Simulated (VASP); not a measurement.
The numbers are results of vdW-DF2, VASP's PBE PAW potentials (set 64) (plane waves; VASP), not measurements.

The input files of a VASP run:

**INCAR**
```
AGGAC = 0.0
ALGO = Normal
EDIFF = 1E-6
EDIFFG = -0.02
ENCUT = 520
GGA = ML
IBRION = 2
ISIF = 3
ISMEAR = 0
LASPH = T
LCHARG = F
LMAXMIX = 4
LREAL = F
LUSE_VDW = T
LWAVE = F
NELM = 100
NSW = 60
PREC = Accurate
SIGMA = 0.05
SYSTEM = Mg3Sb2
ZAB_VDW = -1.8867
```

File KPOINTS:
```
Automatic mesh
0
Gamma
  5 5 3
```

**POSCAR**
```
Mg3Sb2
1
    2.3340173357    -4.0426367810     0.0000000000
    2.3340173357     4.0426367810    -0.0000000000
    0.0000000000     0.0000000000     7.5071077191
Mg Sb
3 2
Direct
  0.0000000000   0.0000000000   0.0000000000
  0.3333330000   0.6666670000   0.6311867773
  0.6666670000   0.3333330000   0.3688132227
  0.3333330000   0.6666670000   0.2316469041
  0.6666670000   0.3333330000   0.7683530959
```

POTCAR, in this order: Mg Sb (PBE.64 set). Program: vasp_std.

Output of the run:

File OSZICAR:
```
       N       E                     dE             d eps       ncg     rms          rms(c)
DAV:   1     0.614035129046E+02    0.61404E+02   -0.52930E+03   288   0.101E+03
DAV:   2    -0.508459068282E+00   -0.61912E+02   -0.56933E+02   356   0.137E+02
DAV:   3    -0.528320680089E+01   -0.47747E+01   -0.46857E+01   388   0.401E+01
DAV:   4    -0.537472132982E+01   -0.91515E-01   -0.91461E-01   348   0.624E+00
DAV:   5    -0.537613813837E+01   -0.14168E-02   -0.14167E-02   372   0.941E-01    0.474E+00
DAV:   6    -0.465908563487E+01    0.71705E+00   -0.13404E+00   324   0.566E+00    0.265E+00
DAV:   7    -0.460298970651E+01    0.56096E-01   -0.64570E-01   344   0.436E+00    0.109E+00
DAV:   8    -0.462014892964E+01   -0.17159E-01   -0.56586E-02   304   0.186E+00    0.979E-02
DAV:   9    -0.462012037203E+01    0.28558E-04   -0.19984E-03   368   0.332E-01    0.737E-02
DAV:  10    -0.462041610859E+01   -0.29574E-03   -0.64770E-04   320   0.233E-01    0.659E-02
DAV:  11    -0.462048329673E+01   -0.67188E-04   -0.14590E-04   316   0.109E-01    0.104E-02
DAV:  12    -0.462049299214E+01   -0.96954E-05   -0.17713E-05   336   0.441E-02    0.427E-03
DAV:  13    -0.462049541785E+01   -0.24257E-05   -0.38208E-06   308   0.211E-02    0.114E-03
DAV:  14    -0.462049529604E+01    0.12181E-06   -0.77306E-07   188   0.893E-03
   1 F= -.46204953E+01 E0= -.46197997E+01  d E =-.462050E+01
       N       E                     dE             d eps       ncg     rms          rms(c)
DAV:   1    -0.462082495556E+01   -0.32954E-03   -0.41153E-03   332   0.332E-01    0.458E-02
DAV:   2    -0.462071756082E+01    0.10739E-03   -0.20698E-04   328   0.857E-02    0.266E-02
DAV:   3    -0.462068620955E+01    0.31351E-04   -0.91034E-05   352   0.446E-02    0.687E-03
DAV:   4    -0.462068232553E+01    0.38840E-05   -0.40515E-06   308   0.138E-02    0.584E-03
DAV:   5    -0.462067960083E+01    0.27247E-05   -0.16773E-06   212   0.952E-03    0.123E-03
DAV:   6    -0.462067946127E+01    0.13956E-06   -0.37566E-07   148   0.465E-03
   2 F= -.46206795E+01 E0= -.46199612E+01  d E =-.184165E-03
```

**OUTCAR**
```
------------------------ aborting loop because EDIFF is reached ----------------------------------------
  FORCE on cell =-STRESS in cart. coord.  units (eV):
  Direction    XX          YY          ZZ          XY          YZ          ZX
  --------------------------------------------------------------------------------------
  Total        0.0270079      0.0270079     -0.0453583     -0.0000000     -0.0000000      0.0000000
  in kB        0.3048182      0.3048182     -0.5119258     -0.0000000     -0.0000000      0.0000000
  external PRESSURE =       0.0325702 kB  Pullay stress =       0.0000000 kB
  volume of cell :      141.96
      direct lattice vectors                 reciprocal lattice vectors
     2.336771814 -4.047407678 -0.000000000     0.213970400 -0.123535863  0.000000000
     2.336771814  4.047407678  0.000000000     0.213970400  0.123535863  0.000000000
     0.000000000  0.000000000  7.504762359     0.000000000 -0.000000000  0.133248723
 POSITION                                       TOTAL-FORCE (eV/Angst)
 -----------------------------------------------------------------------------------
      0.00000      0.00000      0.00000         0.000000      0.000000      0.000000
      2.33677      1.34914      4.73663         0.000000      0.000000     -0.001183
      2.33677     -1.34914      2.76813         0.000000      0.000000      0.001183
      2.33677      1.34914      1.73850        -0.000000     -0.000000      0.002643
      2.33677     -1.34914      5.76626         0.000000      0.000000     -0.002643
 -----------------------------------------------------------------------------------
    total drift:                               -0.000000     -0.000000      0.000000
  FREE ENERGIE OF THE ION-ELECTRON SYSTEM (eV)
  ---------------------------------------------------
  free  energy   TOTEN  =        -4.6206794613 eV

  energy  without entropy=       -4.6192429975  energy(sigma->0) =       -4.61996123

 reached required accuracy - stopping structural energy minimisation
```
(Selected blocks of OUTCAR.)

### CONTCAR
```
Mg3Sb2
   1.00000000000000
     2.3367718139310210   -4.0474076778457109   -0.0000000000000000
     2.3367718139310210    4.0474076778457109    0.0000000000000000
     0.0000000000000000    0.0000000000000000    7.5047623585908489
  Mg              Sb
     3     2
Direct
     0.0000000000000000    0.0000000000000000    0.0000000000000000
     0.3333330000000032    0.6666669999999968    0.6311496479634818
     0.6666669999999968    0.3333330000000032    0.3688503520365182
     0.3333330000000032    0.6666669999999968    0.2316527613994329
     0.6666669999999968    0.3333330000000032    0.7683472386005671
```

The compound is Mg3Sb2 in the a-la2o3 structure. This run relaxes it. Symmetry was kept, so distortions that lower it aren't found. The k-mesh is coarse (spacing up to 0.31 per Å, 2π included), so the numbers may not be converged in it. The start is the result of an earlier pass.
